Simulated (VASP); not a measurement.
Here is the system:

```yaml
crystal:
  lattice:
    - [1.76815, -3.06252, 0.00000]
    - [1.76815, 3.06252, 0.00000]
    - [0.00000, 0.00000, 6.46037]
  atoms:
    - { symbol: Ti, position: [0.00000, 0.00000, 0.00000] }
    - { symbol: Se, position: [0.33333, 0.66667, 0.23707] }
    - { symbol: Se, position: [0.66667, 0.33333, 0.76293] }
```

The numbers are results of MS2 meta-GGA, VASP's PBE PAW potentials (set 64) (plane waves; VASP), not measurements. Numerical set-up: 520 eV cut-off, 11×11×6 Γ-centred mesh, tetrahedra with Blöchl corrections, potentials Ti_sv Se.

Task: Give the energies of bands 7 to 15 at the high-symmetry points, in eV from the Fermi level.

Result: 
```json
[
 {"band": "7", "Γ": "-5.28", "M": "-5.37", "K": "-4.39", "A": "-4.32", "L": "-5.42", "H": "-4.35"},
 {"band": "8", "Γ": "-2.56", "M": "-4.18", "K": "-4.19", "A": "-2.55", "L": "-4.56", "H": "-4.35"},
 {"band": "9", "Γ": "-2.56", "M": "-2.94", "K": "-4.19", "A": "-2.55", "L": "-2.96", "H": "-4.18"},
 {"band": "10", "Γ": "-0.62", "M": "-2.61", "K": "-2.79", "A": "-2.45", "L": "-2.69", "H": "-3.13"},
 {"band": "11", "Γ": "0.25", "M": "-2.61", "K": "-2.70", "A": "0.17", "L": "-1.75", "H": "-2.45"},
 {"band": "12", "Γ": "0.25", "M": "-1.47", "K": "-2.70", "A": "0.17", "L": "-1.31", "H": "-2.45"},
 {"band": "13", "Γ": "0.46", "M": "0.07", "K": "1.23", "A": "0.46", "L": "-0.11", "H": "1.23"},
 {"band": "14", "Γ": "0.46", "M": "1.41", "K": "1.61", "A": "0.46", "L": "1.41", "H": "1.39"},
 {"band": "15", "Γ": "0.77", "M": "1.85", "K": "1.61", "A": "1.24", "L": "1.83", "H": "1.39"}
]
```

It has no gap at this level: it comes out as a metal or semimetal.

The compound is TiSe2 in the 1T layered structure. It was relaxed first, which changed the volume by +7 %.
